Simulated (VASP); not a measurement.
Calculation: PBE GGA, VASP's PBE PAW potentials (set 64) (plane waves; VASP).

The input files of a VASP run:

### POSCAR
```
Ni3Si(111) slab
1
    4.9580140797     0.0000000000     0.0000000000
   -2.4790070398     4.2937653047     0.0000000000
    0.0000000000     0.0000000000    25.1027468344
Si Ni
5 15
Direct
  0.3333330000   0.6666670000   0.3395614576
  0.6666670000   0.3333330000   0.4184242472
  0.0000000000   1.0000000000   0.5000000000
  0.3333330000   0.6666670000   0.5815757528
  0.6666670000   0.3333330000   0.6604385424
  0.8320786111   0.1679213889   0.3390846470
  0.8320786111   0.6641582223   0.3390846470
  0.3358417777   0.1679213889   0.3390846470
  0.1664561074   0.8335438926   0.4192149235
  0.1664561074   0.3329112148   0.4192149235
  0.6670887852   0.8335438926   0.4192149235
  0.5000000000   0.5000000000   0.5000000000
  0.5000000000   1.0000000000   0.5000000000
  0.0000000000   0.5000000000   0.5000000000
  0.8335438926   0.1664561074   0.5807850765
  0.8335438926   0.6670887852   0.5807850765
  0.3329112148   0.1664561074   0.5807850765
  0.1679213889   0.8320786111   0.6609153530
  0.1679213889   0.3358417777   0.6609153530
  0.6641582223   0.8320786111   0.6609153530
```

File KPOINTS:
```
Automatic mesh
0
Gamma
7 7 1
0 0 0
```

**INCAR**
```
! general
SYSTEM   =  Ni3Si(111) slab
PREC     =  Normal
ENCUT    =  400   ! plane-wave cut-off (eV)
LREAL    =  Auto
LASPH    =  T   ! aspherical one-centre terms

! electronic loop
EDIFF    =  1E-6   ! SCF stop (eV)
NELM     =  100
NELMIN   =  4
ALGO     =  Normal   ! blocked Davidson
LMAXMIX  =  4

! smearing
ISMEAR   =  1   ! Methfessel-Paxton
SIGMA    =  0.1

! functional
GGA      =  PE   ! PBE

! output
LWAVE    =  F
LCHARG   =  F
LORBIT   =  11   ! lm-projected
LVHAR    =  T

! other
LDIPOL   =  T
IDIPOL   =  3
DIPOL    =  0.5 0.5 0.5
```

POTCAR, in this order: Si Ni (PBE.64 set). Program: vasp_std. Read from the step before: WAVECAR.

Problem. Predict the energy per atom (σ→0), band gap (on the k-mesh).

Solution. 
```
Item                                                        Result
------------------------  ----------------------------------------
energy per atom (σ→0)                               -5.670 eV/atom
band gap (on the k-mesh)  none (metal, semimetal or under 0.01 eV)
```

File OSZICAR:
```
...
DAV:   4    -0.113388298500E+03   -0.18334E-02   -0.20368E-02  2282   0.111E+00    0.161E-01
DAV:   5    -0.113388406728E+03   -0.10823E-03   -0.18262E-03  1800   0.387E-01    0.329E-02
DAV:   6    -0.113388438145E+03   -0.31416E-04   -0.17251E-04  1938   0.857E-02    0.254E-02
DAV:   7    -0.113388444306E+03   -0.61618E-05   -0.41775E-05  1738   0.584E-02    0.995E-03
DAV:   8    -0.113388445400E+03   -0.10939E-05   -0.30137E-06  1054   0.212E-02    0.102E-02
DAV:   9    -0.113388448853E+03   -0.34523E-05   -0.81928E-06  1662   0.302E-02    0.845E-03
DAV:  10    -0.113388449094E+03   -0.24173E-06   -0.54416E-07   936   0.688E-03
   1 F= -.11338845E+03 E0= -.11339167E+03  d E =0.965072E-02
```

The cell is a thin slab with vacuum, built from Ni3Si (L1_2): (111) face. The run is not spin-polarised, so no magnetic state was tried.
